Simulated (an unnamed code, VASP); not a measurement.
# InS in two plane-wave programs, part 2 of 2

One calculation is typed for both programs; each brings its own data sets. How far apart do they land? The cell is taken from a series of runs on this material, whose earlier steps may have relaxed, scaled, displaced or heated it; both programs get it as it stands.

VASP 6.6.1 and the unnamed code.

So far: Set-up; VASP: zone-centre phonons, PBEsol, pair 1.

## 3. The unnamed code: zone-centre phonons, PBEsol, pair 1

Level of this step: the unnamed code beside VASP: Kohn-Sham DFT, plane waves, PBEsol (unnamed code).

The unnamed code runs on its PAW soft_1 files.

The same cell, functional and mesh now go to the unnamed code, which takes its cutoff from its data sets.

File input.yaml:

```yaml
crystal:
  lattice:
    - [3.7288751359, 0.0, 0.0]
    - [-1.8644375679, 3.2293005952, 0.0]
    - [0.0, 0.0, 33.7]
  atoms:
    - { symbol: In, position: [0.3333333333, 0.6666666667, 0.367514319] }
    - { symbol: In, position: [0.3333333333, 0.6666666667, 0.2853046721] }
    - { symbol: S, position: [0.6666666667, 0.3333333333, 0.4047511361] }
    - { symbol: S, position: [0.6666666667, 0.3333333333, 0.248067855] }
  periodic: [true, true, false]
kpoints:
  mp_grid: { grid: [9, 9, 1] }
hamiltonian:
  xc: pbesol
  pseudopotentials: { kind: paw, paw: { folder: soft_1 }, xc_functional: pbe }
scf:
  occupations: { method: fixed }
output:
  eigenvalues: true
phonons:
  method: dfpt
```

Command:

```console
$ dft run input.yaml --threads 4 --pin off --max-ram 16384MiB --backend cpu --events-out ev --progress --plain --runs-dir out
```

Numbers of over 12 decimals in the logs are rounded to 6 here.

Output:

```text
Warning: crystal.symmetry: narrowed to the stabiliser of the run's FFT grids — unitary ops 12 → 6. A phonons.method: dfpt run fills in the rows of the dynamical matrix that it does not solve by its symmetry operations, which is exact only for operations that map its FFT grids onto themselves: filled in by any other, the frequencies could depend on the order in which like atoms are typed, or, by more than the grids' own error, on where the crystal sits among the grids' points. Excluded: 6 operations. The run can therefore solve more perturbations, solve them on more k-points, or both, and cost more. [rest of the remark cut]
Engine: dft, aarch64-unknown-linux-gnu
Pseudopotentials: kind: paw
Pseudopotential: In, paw, valence charge 13, recommended cutoff 420 eV (normal), soft_1/In.paw
Pseudopotential: S, paw, valence charge 6, recommended cutoff 420 eV (normal), soft_1/S.paw
Functional definition: PBEsol
  exchange = pbesol_x
  correlation = pbesol_c
Crystal: 4 atoms, lattice volume = 405.804 Å³
Basis set: ecut = 420 eV, 7997 PW (Γ), exchange–correlation on 50×50×480 points (8 copies of the dense FFT grid, shifted against one another)
Bands: 23, of which v1, the nominal top of the filled ones, is band 19 counted from 1 (18 counted from 0)
Symmetry: 12 space group operations
k-points: 25 of 81 (irreducible under 2 space group operations, time reversal used)
Non-local potential: In, projectors of the file, l = 0: 2, l = 1: 2, l = 2: 2, l = 3: 1
Non-local potential: S, projectors of the file, l = 0: 2, l = 1: 2, l = 2: 1
PAW form: soft (Blöchl's): semilocal exchange-correlation on the pseudo side does not see the compensation charge
PAW frozen core: In, regenerated for the run's functional, and the local potential with it (the file was generated under x = pbe(κ = 0.804, μ = 0.219515), c = pbe(β = 0.066725))
PAW frozen core: S, regenerated for the run's functional, and the local potential with it (the file was generated under x = pbe(κ = 0.804, μ = 0.219515), c = pbe(β = 0.066725))
PAW one-centre angular grid: In, 590 points (default); XC on 64 Gauss nodes
PAW one-centre angular grid: S, 110 points (default); XC on 64 Gauss nodes
Initial density: superposition of atomic densities (neutral atoms: chi_scale 0, normalization atom)
Initial wavefunctions: pseudopotential atomic-orbital guess
Functional: x = pbesol(κ = 0.804, μ = 0.123457), c = pbesol(β = 0.046)
SCF iter   1: F=—  HF=-12823.475554 eV  |F-HF|=—  |Δ(HF+E_count)|=         —  Δρ=1.84e-2  dr2=2.73e0  ethr=3.10e-3  ⟨swp⟩=7.2  Hψ=3288  notcnv=0  defer=48
preconditioner: auto → Resta (q_TF=auto, 1.839 Å⁻¹)  ε∞=1.7  [insulator: Δε(μ)=2.458 eV  Ē_g=13.153 eV  n_scr=18 (ndim 8)  ℏωp=11.4 eV  f_vac=0.727  ε∞_Penn≈1.7  vacuum switching on, ρ_ref=1.3e-2 e/Å³]
SCF iter   2: F=—  HF=-12822.887010 eV  |F-HF|=—  |Δ(HF+E_count)|=   5.89e-1  Δρ=9.68e-3  dr2=9.01e-1  ethr=3.10e-3  ⟨swp⟩=5.0  Hψ=1767  notcnv=0  defer=46
SCF iter   3: F=—  HF=-12822.759429 eV  |F-HF|=—  |Δ(HF+E_count)|=   1.28e-1  Δρ=5.04e-3  dr2=1.33e-1  ethr=2.37e-3  ⟨swp⟩=4.7  Hψ=1355  notcnv=0  defer=50
SCF iter   4: F=—  HF=-12822.742518 eV  |F-HF|=—  |Δ(HF+E_count)|=   1.69e-2  Δρ=2.05e-3  dr2=1.53e-2  ethr=3.51e-4  ⟨swp⟩=3.4  Hψ=1135  notcnv=0  defer=50
SCF iter   5: F=—  HF=-12822.741221 eV  |F-HF|=—  |Δ(HF+E_count)|=   1.30e-3  Δρ=3.56e-4  dr2=5.04e-4  ethr=4.01e-5  ⟨swp⟩=3.6  Hψ=1222  notcnv=0  defer=50
SCF iter   6: F=—  HF=-12822.741248 eV  |F-HF|=—  |Δ(HF+E_count)|=   2.71e-5  Δρ=6.31e-5  dr2=1.50e-5  ethr=1.33e-6  ⟨swp⟩=3.2  Hψ=1530  notcnv=0  defer=50
SCF iter   7: F=—  HF=-12822.741256 eV  |F-HF|=—  |Δ(HF+E_count)|=   8.40e-6  Δρ=1.64e-5  dr2=2.14e-6  ethr=3.94e-8  ⟨swp⟩=3.5  Hψ=1278  notcnv=0  defer=50
SCF iter   8: F=—  HF=-12822.741293 eV  |F-HF|=—  |Δ(HF+E_count)|=   3.65e-5  Δρ=3.82e-6  dr2=8.78e-8  ethr=5.63e-9  ⟨swp⟩=3.4  Hψ=1184  notcnv=0  defer=50
SCF iter   9: F=—  HF=-12822.741293 eV  |F-HF|=—  |Δ(HF+E_count)|=   4.64e-9  Δρ=8.84e-7  dr2=8.62e-9  ethr=2.31e-10  ⟨swp⟩=3.4  Hψ=1452  notcnv=0  defer=50
SCF iter  10: F=-12822.741293 eV  HF=-12822.741293 eV  |F-HF|=5.46e-12  |Δ(HF+E_count)|=   1.76e-9  Δρ=1.12e-7  dr2=6.09e-11  ethr=1.00e-12  ⟨swp⟩=22.2  Hψ=7925  notcnv=0
SCF 1 converged in 10 iterations: F = -12822.741293 eV  dr2 = 6.09e-11
  greatest PAW one-centre occupation: 0.982 electrons in one spin orbital (limit 2), on the In atom at site 0 (counted from 0), in its partial waves of l = 2
DFPT response loops at Γ: preconditioner auto → none (the input reference at scf.mixing.eps_inf says where Resta's filter doesn't serve); β = 0.50; Broyden in place of MSR1
SCF converged after 10 iterations
Free energy (F): -12822.741293 eV
Harris-Foulkes:  -12822.741293 eV  (|F-HF|=5.46e-12)
Internal energy: -12822.741293 eV  (E = F + TS)
E sigma→0 (E₀):  -12822.741293 eV
Fermi energy:    -6.617679 eV
--- Per-component energies (eV) ---
  E_band       = -597.367455
  E_kinetic    = 649.847692
  E_local      = -69735.384175  (includes V_loc(G=0)·N_el)
  E_nonlocal   = 727.053017
  E_hartree    = 34340.201102
  E_xc         = -458.925858
  E_vxc        = -343.818470  (∫ρ·V_xc dr)
  E_paw        = -9461.652728  (= ΣΔE_a)
  E_vpaw       = -575.467331  (= ΣTr[D̂ρ^β])
  E_aug_tail   = 0.000281  (compensation charges beyond the density's cutoff)
  E_ewald      = 31115.523671
  E_core_change = 0.595706  (= ΣΔE_core)
  E_smearing   = -0.000000  (= −TS)
  E_closure    = 0.000000  (closes the sum)
  Σ components = -12822.741293   (vs F -12822.741293, Δ=0.00e0)
--- Band table (eV; the first three rows and the last of 25) ---
  k-point 0: bands = [... 15 lower, -6.8764, -6.8182, -6.8182, -6.7557, -4.2334, -2.7252, -0.4026, -0.3422]
  k-point 1: bands = [... 15 lower, -7.4712, -7.0324, -6.9583, -6.6859, -3.7488, -2.1238, -1.1312, -0.2807]
  k-point 2: bands = [... 15 lower, -8.3306, -7.3928, -7.2837, -6.6177, -3.2002, -2.7163, -1.0377, -0.9651]
  k-point 24: bands = [... 15 lower, -8.8460, -8.6053, -8.1880, -6.8499, -3.2644, -2.8597, -2.0161, -0.9053]
--- Phonons (Γ-DFPT): 8 representative perturbations + reference, on 25 of 81 k-points (Σ response iterations 30) ---
  ASR residual: 8.867e-5 → 0.000e0 eV/Å²; symmetrization residual: 5.554e-6 eV/Å²
  The last average, over the group as it would stand without the narrowing to the FFT grids, took up to 4.057e-6 eV/Å² of the zone centre's force constants
  ASR residual per site (eV/Å²): 8.64e-5 8.87e-5 6.93e-5 6.44e-5
  Γ frequencies (cm⁻¹): 0.00 0.00 0.00 42.03 42.03 136.50 258.51 258.51 260.48 260.48 301.44 309.14
  non-analytic LO–TO correction: not included (Born effective charges unavailable; polar crystals: no LO–TO splitting at Γ)
```

The job ended after 67 s (4 threads of Arm Neoverse V1, shared host; peak memory 1.3 GiB).

## 4. Differences

Known differences besides the potentials themselves: fixed occupations in the unnamed code, narrow Gaussian smearing in VASP; the unnamed code cuts the interaction across the vacuum, VASP repeats the sheet without a dipole correction; the cutoff is 420 eV in the unnamed code and 500 eV in VASP; the unnamed code makes its cores anew for this functional, VASP keeps those of its PBE data sets. Total energies have different zeros and are not compared.

Compared:

| quantity | unnamed code | VASP | difference |
| --- | --- | --- | --- |
| optical mode 1 to 2 (cm⁻¹) | 42.0 | 42.7 | -0.7 |
| optical mode 3 (cm⁻¹) | 136.5 | 135.9 | +0.43 % |
| optical mode 4 to 5 (cm⁻¹) | 258.5 | 257.0 | +0.57 % |
| optical mode 6 to 7 (cm⁻¹) | 260.5 | 259.1 | +0.52 % |
| optical mode 8 (cm⁻¹) | 301.4 | 300.8 | +0.22 % |
| optical mode 9 (cm⁻¹) | 309.1 | 309.1 | +0.02 % |

Modes are paired by rising frequency, not by their patterns, so a pair may set unlike modes beside each other; they are those without the splitting of longitudinal modes. Where the cell holds vacuum, a pressure given here is an average over it and none of the material.

## 5. VASP: zone-centre phonons, PBEsol, pair 2

Second derivatives magnify differences that forces hide, and they need a tight electronic threshold.

File INCAR:

```
SYSTEM = InS
PREC = Accurate
ENCUT = 500
EDIFF = 1E-08
NELM = 120
ISMEAR = 0
SIGMA = 0.01
LREAL = .FALSE.
ALGO = Normal
GGA = PS
NBANDS = 25
LORBIT = 11
LWAVE = .FALSE.
LCHARG = .FALSE.
ISIF = 2
IBRION = 8
LASPH = .TRUE.
GGA_COMPAT = .FALSE.
EFERMI = MIDGAP
NELMDL = -8
KPAR = 2
```

File POSCAR:

```
InS
1.0
    3.7673171476      0.0000000000      0.0000000000
   -1.8836585738      3.2625923539      0.0000000000
    0.0000000000      0.0000000000     33.7000000000
In S
2 2
Direct
    0.3333333333      0.6666666667      0.3675504807
    0.3333333333      0.6666666667      0.2852685104
    0.6666666666      0.3333333334      0.4041249203
    0.6666666666      0.3333333334      0.2486940708
```

File KPOINTS:

```
Automatic mesh
0
Gamma
9 9 1
0 0 0
```

PAW data sets: In_d and S (PBE family, release 64).

Command:

```console
$ mpirun -np 2 vasp_std
```

Output:

```text
[banner, memory and clock lines left out]
running    2 mpi-ranks, on    1 nodes
[...]
[... a notice as in an earlier step ...]

 LDA part: xc-table for (Slater+PW92), standard interpolation
 POSCAR, INCAR and KPOINTS ok, starting setup
[...]
entering main loop
       N       E                     dE             d eps       ncg     rms          rms(c)
DAV:   1     0.311226701933E+03    0.31123E+03   -0.14975E+04   672   0.115E+03
DAV:   2     0.219318340402E+02   -0.28929E+03   -0.28467E+03   723   0.296E+02
DAV:   3    -0.162600252054E+02   -0.38192E+02   -0.37446E+02   806   0.131E+02
DAV:   4    -0.174688574745E+02   -0.12088E+01   -0.12068E+01   750   0.283E+01
[...]
DAV:  30    -0.167696898852E+02   -0.44059E-07    0.13509E-11   445   0.963E-05    0.186E-04
DAV:  31    -0.167696899096E+02   -0.24415E-07    0.10386E-10   464   0.899E-05    0.819E-05
DAV:  32    -0.167696899123E+02   -0.27367E-08    0.22057E-10   430   0.603E-05
   1 F= -.16769690E+02 E0= -.16769690E+02  d E =0.000000E+00
[...]
RMM:  12    -0.102220445696E+00   -0.46526E-07    0.44382E-08  4173   0.371E-05    0.128E-05
RMM:  13    -0.102220406652E+00    0.39044E-07   -0.70744E-09  4017   0.198E-05    0.893E-06
RMM:  14    -0.102220408539E+00   -0.18864E-08   -0.33136E-08  3765   0.130E-05    0.291E-06
 first order change of Fermi-energy   0.33010E-05
 force on displaced ion       3 direction 1 :  -6.141  -0.001  -0.000
 Linear response progress:
  Degree of freedom:   4/  4
       N       E                     dE             d eps       ncg     rms          rms(c)
RMM:   1    -0.140762394225E+00   -0.14076E+00    0.29884E-02  1180   0.199E+00
RMM:   2    -0.137574552037E+00    0.31878E-02   -0.41866E-03   962   0.670E-01    0.223E-01
RMM:   3    -0.137741425658E+00   -0.16687E-03   -0.15603E-03  1123   0.292E-01    0.721E-02
RMM:   4    -0.137785896398E+00   -0.44471E-04   -0.23184E-04  1132   0.853E-02    0.365E-02
[...]
RMM:  17    -0.137754165980E+00   -0.17598E-06    0.31290E-07  1142   0.128E-04    0.139E-03
RMM:  18    -0.137754304617E+00   -0.13864E-06    0.14426E-08  1134   0.160E-04    0.717E-04
RMM:  19    -0.137754300120E+00    0.44970E-08    0.69817E-09  1082   0.674E-05    0.444E-04
 first order change of Fermi-energy  -0.88893E+00
 force on displaced ion       3 direction 3 :   0.000  -0.000  -8.027
 Linear response finished
```

OUTCAR, selected parts (step 5):

```text
  Total        1.3017711      1.3017711     -0.0363988      0.0000000      0.0000000      0.0000000
  in kB        5.0352415      5.0352415     -0.1407902      0.0000000      0.0000000      0.0000000
  external PRESSURE =       3.3098976 kB  Pullay stress =       0.0000000 kB

 POSITION                                       TOTAL-FORCE (eV/Angst)
 -----------------------------------------------------------------------------------
     -0.00000      2.17506     12.38645        -0.000000      0.000000     -0.003854
     -0.00000      2.17506      9.61355         0.000000      0.000000      0.003854
      1.88366      1.08753     13.61901        -0.000000     -0.000000      0.002329
      1.88366      1.08753      8.38099         0.000000     -0.000000     -0.002329
 -----------------------------------------------------------------------------------
    total drift:                                0.000001     -0.000001     -0.000302

[... 1 part as in an earlier step ...]

[... 1 further part left out ...]
```

## 6. The unnamed code: zone-centre phonons, PBEsol, pair 2

The same cell, functional and mesh now go to the unnamed code, which takes its cutoff from its data sets.

The cell is taken from a series of runs on this material, whose earlier steps may have relaxed, scaled, displaced or heated it; both programs get it as it stands.

input.yaml, the sections that differ from step 3:

```yaml
crystal:
  lattice:
    - [3.7673171476, 0.0, 0.0]
    - [-1.8836585738, 3.2625923539, 0.0]
    - [0.0, 0.0, 33.7]
  atoms:
    - { symbol: In, position: [0.3333333333, 0.6666666667, 0.3675504807] }
    - { symbol: In, position: [0.3333333333, 0.6666666667, 0.2852685104] }
    - { symbol: S, position: [0.6666666667, 0.3333333333, 0.4041249203] }
    - { symbol: S, position: [0.6666666667, 0.3333333333, 0.2486940708] }
  periodic: [true, true, false]
# kpoints, hamiltonian, scf, output, phonons: as in step 3
```

Command:

```console
$ dft run input.yaml --threads 4 --pin off --max-ram 16384MiB --backend cpu --events-out ev --progress --plain --runs-dir out
```

Output:

```text
[...]
Crystal: 4 atoms, lattice volume = 414.214 Å³
Basis set: ecut = 420 eV, 8153 PW (Γ), exchange–correlation on 54×54×480 points (8 copies of the dense FFT grid, shifted against one another)
Bands: 23, of which v1, the nominal top of the filled ones, is band 19 counted from 1 (18 counted from 0)
Symmetry: 12 space group operations
[...]
k-point 1: bands = [... 15 lower, -7.5312, -7.1144, -7.0381, -6.5977, -3.8217, -2.2889, -1.2477, -0.3969]
  k-point 2: bands = [... 15 lower, -8.3133, -7.4665, -7.3551, -6.5504, -3.2527, -2.7867, -1.0839, -1.0684]
  k-point 24: bands = [... 15 lower, -8.8604, -8.6245, -8.1428, -6.8213, -3.2486, -2.8702, -1.9860, -0.9005]
[...]
ASR residual: 9.922e-5 → 0.000e0 eV/Å²; symmetrization residual: 4.522e-5 eV/Å²
[...]
ASR residual per site (eV/Å²): 8.98e-6 4.90e-6 9.92e-5 5.39e-5
[...]
[key lines of the parts left out:]
SCF converged after 10 iterations
Free energy (F): -12822.776216 eV
Fermi energy:    -6.547610 eV
```

The job ended after 70 s (4 threads of Arm Neoverse V1, shared host; peak memory 1.4 GiB).

## 7. Differences

Compared:

| quantity | unnamed code | VASP | difference |
| --- | --- | --- | --- |
| optical mode 1 to 2 (cm⁻¹) | 42.1 | 41.8 | +0.3 |
| optical mode 3 (cm⁻¹) | 136.0 | 135.1 | +0.66 % |
| optical mode 4 to 5 (cm⁻¹) | 255.9 | 254.6 | +0.51 % |
| optical mode 6 to 7 (cm⁻¹) | 258.0 | 256.7 | +0.51 % |
| optical mode 8 (cm⁻¹) | 294.9 | 294.7 | +0.06 % |
| optical mode 9 (cm⁻¹) | 302.7 | 303.0 | -0.12 % |

Modes are paired by rising frequency, not by their patterns, so a pair may set unlike modes beside each other; they are those without the splitting of longitudinal modes. Where the cell holds vacuum, a pressure given here is an average over it and none of the material.

## 8. Results

```yaml
r_m_s_difference_of_the_optical_zone_centre_modes_each_program_s_sorted_by_frequency_zone_centre_phonons_pbesol_pair_1: 1.0 cm⁻¹
difference_in_optical_mode_4_to_5_zone_centre_phonons_pbesol_pair_1: +0.6 %
r_m_s_difference_of_the_optical_zone_centre_modes_each_program_s_sorted_by_frequency_zone_centre_phonons_pbesol_pair_2: 0.94 cm⁻¹
difference_in_optical_mode_3_zone_centre_phonons_pbesol_pair_2: +0.7 %
```

The r.m.s. difference of the optical zone-centre modes, each program's sorted by frequency is 1.0 cm⁻¹ (zone-centre phonons, PBEsol, pair 1). Among the rows given in per cent, the largest difference of the zone-centre phonons, PBEsol, pair 1 pair is in optical mode 4 to 5, +0.6 %. Among the rows given in per cent, the largest difference of the zone-centre phonons, PBEsol, pair 2 pair is in optical mode 3, +0.7 %. How closely two codes agree says nothing of how well the functional describes the real material.

[Lines on the potential files, build, host, timing and source positions are cut from VASP's logs without a mark.]

[Logs are printed without paths, hosts, clocks, repeated set-up lines and the standing remarks that a program may print on its own settings, such as how far it seeks lower states.]

[Hosts, paths, dates, database ids (printed as entryN), source tags and the programs' standing remarks are cut or masked in the printed files.]

[VASP runs that did not converge can be left out without a line of their own.]
